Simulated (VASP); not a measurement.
These are PBEsol GGA, VASP's PBE PAW potentials (set 64) (plane waves; VASP) values and carry that method's errors.

The input files of a VASP run:

**INCAR**
```
! general
SYSTEM  = N
PREC    = Accurate
ENCUT   = 520
LREAL   = .FALSE.
LASPH   = .TRUE.
NBANDS  = 42

! electronic loop
EDIFF   = 1E-7
NELM    = 100
ALGO    = Normal

! smearing
ISMEAR  = 0
SIGMA   = 0.01

! functional
GGA     = PS

! output
LWAVE   = .FALSE.
LCHARG  = .FALSE.
NEDOS   = 1001

! other
LOPTICS = .TRUE.
CSHIFT  = 0.1
```

POSCAR:
```
N
1
    4.0944119249    -0.0000000000     0.0000000000
    0.0000000000     4.0944119249     0.0000000000
    0.0000000000     0.0000000000     5.3667044342
N
4
Direct
  0.9040445435   0.9040445435   0.0000000000
  0.0959554565   0.0959554565   0.0000000000
  0.5959554565   0.4040445435   0.5000000000
  0.4040445435   0.5959554565   0.5000000000
```

**KPOINTS**
```
Automatic
0
gamma
  7 7 5
```

POTCAR, in this order: N (PBE.64 set). Program: vasp_std.

The run wrote:

OUTCAR:
```
 ion  position               nearest neighbor table
   1  0.904  0.904  0.000-   2 1.11
   2  0.096  0.096  0.000-   1 1.11
   3  0.596  0.404  0.500-   4 1.11
   4  0.404  0.596  0.500-   3 1.11
  LATTYP: Found a simple tetragonal cell.
 ALAT       =     4.0944119249
 C/A-ratio  =     1.3107387661
 Subroutine PRICEL returns:
 Original cell was already a primitive cell.
 Subroutine GETGRP returns: Found 16 space group operations
The static configuration has the point symmetry D_2h.
 The point group associated with its full space group is D_4h.
The dynamic configuration has the point symmetry D_2h.
 Subroutine INISYM returns: Found 16 space group operations
 Subroutine IBZKPT returns following result:
 Found     30 irreducible k-points:

 Following reciprocal coordinates:
            Coordinates               Weight
  0.000000  0.000000  0.000000      1.000000
  0.142857  0.000000  0.000000      4.000000
  0.285714  0.000000  0.000000      4.000000
  0.428571  0.000000  0.000000      4.000000
  0.142857  0.142857  0.000000      4.000000
  0.285714  0.142857  0.000000      8.000000
  0.428571  0.142857  0.000000      8.000000
  0.285714  0.285714  0.000000      4.000000
  0.428571  0.285714  0.000000      8.000000
  0.428571  0.428571  0.000000      4.000000
  0.000000  0.000000  0.200000      2.000000
  0.142857  0.000000  0.200000      8.000000
  0.285714  0.000000  0.200000      8.000000
  0.428571  0.000000  0.200000      8.000000
  0.142857  0.142857  0.200000      8.000000
  0.285714  0.142857  0.200000     16.000000
  0.428571  0.142857  0.200000     16.000000
  0.285714  0.285714  0.200000      8.000000
  0.428571  0.285714  0.200000     16.000000
  0.428571  0.428571  0.200000      8.000000
  0.000000  0.000000  0.400000      2.000000
  0.142857  0.000000  0.400000      8.000000
  0.285714  0.000000  0.400000      8.000000
  0.428571  0.000000  0.400000      8.000000
  0.142857  0.142857  0.400000      8.000000
  0.285714  0.142857  0.400000     16.000000
  0.428571  0.142857  0.400000     16.000000
  0.285714  0.285714  0.400000      8.000000
  0.428571  0.285714  0.400000     16.000000
  0.428571  0.428571  0.400000      8.000000
   k-points           NKPTS =     30   k-points in BZ     NKDIM =     30   number of bands    NBANDS=     42
   number of dos      NEDOS =   1001   number of ions     NIONS =      4
   total plane-waves  NPLWV =  36000
   dimension x,y,z NGX =    30 NGY =   30 NGZ =   40
   dimension x,y,z NGXF=    60 NGYF=   60 NGZF=   80
   ions per type =               4
   PREC   = accura    normal or accurate (medium, high low for compatibility)
   ISTART =      0    job   : 0-new  1-cont  2-samecut
   ICHARG =      2    charge: 1-file 2-atom 10-const
   ISPIN  =      1    spin polarized calculation?
   LNONCOLLINEAR =      F non collinear calculations
   LSORBIT =      F    spin-orbit coupling
   INIWAV =      1    electr: 0-lowe 1-rand  2-diag
   ENCUT  =  520.0 eV  38.22 Ry    6.18 a.u.   7.61  7.61  9.98*2*pi/ulx,y,z
   NELM   =    100;   NELMIN=  2; NELMDL= -5     # of ELM steps
   EDIFF  = 0.1E-06   stopping-criterion for ELM
   LREAL  =      F    real-space projection
   NLSPLINE    = F    spline interpolate recip. space projectors
   LMAXMIX     =    2 max onsite mixed and CHGCAR
   VOSKOWN=      0    Vosko Wilk Nusair interpolation
   EDIFFG = 0.1E-05   stopping-criterion for IOM
   NSW    =      0    number of steps for IOM
   NBLOCK =      1;   KBLOCK =      1    inner block; outer block
   IBRION =     -1    ionic relax: 0-MD 1-quasi-New 2-CG
   NFREE  =      0    steps in history (QN), initial steepest desc. (CG)
...
```

### OSZICAR
```
       N       E                     dE             d eps       ncg     rms          rms(c)
DAV:   1     0.692745750158E+02    0.69275E+02   -0.76082E+03  2520   0.396E+02
DAV:   2    -0.316122609845E+02   -0.10089E+03   -0.96359E+02  3034   0.125E+02
DAV:   3    -0.356357053736E+02   -0.40234E+01   -0.39725E+01  3176   0.216E+01
DAV:   4    -0.356564381648E+02   -0.20733E-01   -0.20730E-01  2958   0.186E+00
DAV:   5    -0.356565476881E+02   -0.10952E-03   -0.10952E-03  3062   0.118E-01    0.111E+01
DAV:   6    -0.344383870278E+02    0.12182E+01   -0.65046E-01  3276   0.336E+00    0.637E+00
DAV:   7    -0.341502615073E+02    0.28813E+00   -0.56745E-01  3204   0.290E+00    0.159E+00
DAV:   8    -0.341433162671E+02    0.69452E-02   -0.38417E-02  3060   0.882E-01    0.185E-01
DAV:   9    -0.341429463186E+02    0.36995E-03   -0.12383E-03  2982   0.200E-01    0.890E-02
DAV:  10    -0.341431000229E+02   -0.15370E-03   -0.10536E-04  2952   0.397E-02    0.215E-02
DAV:  11    -0.341431071927E+02   -0.71698E-05   -0.22933E-05  3184   0.204E-02    0.552E-03
DAV:  12    -0.341431072731E+02   -0.80324E-07   -0.14680E-06  2884   0.601E-03    0.213E-03
DAV:  13    -0.341431075791E+02   -0.30601E-06   -0.15980E-07  2976   0.155E-03    0.823E-04
DAV:  14    -0.341431075732E+02    0.58533E-08   -0.58598E-09  2550   0.394E-04
   1 F= -.34143108E+02 E0= -.34143108E+02  d E =-.808320E-29
 imaginary and real dielectric function
```

### OUTCAR
```
------------------------ aborting loop because EDIFF is reached ----------------------------------------
  FORCE on cell =-STRESS in cart. coord.  units (eV):
  Direction    XX          YY          ZZ          XY          YZ          ZX
  --------------------------------------------------------------------------------------
  Total        0.0570449      0.0570449      0.0741390      0.0000000      0.0000000      0.0000000
  in kB        1.0158663      1.0158663      1.3202813      0.0000000      0.0000000      0.0000000
  external PRESSURE =       1.1173380 kB  Pullay stress =       0.0000000 kB
  volume of cell :       89.97
      direct lattice vectors                 reciprocal lattice vectors
     4.094411925  0.000000000  0.000000000     0.244235318  0.000000000  0.000000000
     0.000000000  4.094411925  0.000000000     0.000000000  0.244235318  0.000000000
     0.000000000  0.000000000  5.366704434     0.000000000  0.000000000  0.186334092
 POSITION                                       TOTAL-FORCE (eV/Angst)
 -----------------------------------------------------------------------------------
      3.70153      3.70153      0.00000        -0.008573     -0.008573      0.000000
      0.39288      0.39288      0.00000         0.008573      0.008573     -0.000000
      2.44009      1.65432      2.68335         0.008573     -0.008573      0.000000
      1.65432      2.44009      2.68335        -0.008573      0.008573     -0.000000
 -----------------------------------------------------------------------------------
    total drift:                               -0.000000     -0.000000     -0.000000
  FREE ENERGIE OF THE ION-ELECTRON SYSTEM (eV)
  ---------------------------------------------------
  free  energy   TOTEN  =       -34.1431075732 eV

  energy  without entropy=      -34.1431075732  energy(sigma->0) =      -34.14310757

 plasma frequency squared (from intraband transitions) (eV^2)
  --------------------------------------------------------------------------------------
       0.000      -0.000       0.000
      -0.000       0.000       0.000
       0.000       0.000       0.000

 plasma frequency squared (from interband transitions, int dw w eps(2)(w)) (eV^2)
  --------------------------------------------------------------------------------------
     204.132       0.000       0.000       0.000       0.000       0.000
       0.000      -0.000     204.132       0.000       0.000       0.000
       0.000       0.000       0.000       0.000     173.990       0.000
```
(Selected blocks of OUTCAR.)

Without a dispersion term in the relaxation, distances and binding between the weakly bound layers, chains or molecules are unreliable, and so is what depends on them.

The structure comes from a computed database's N entry (P4_2/mnm); how it stands against other phases isn't given here. It was relaxed first.
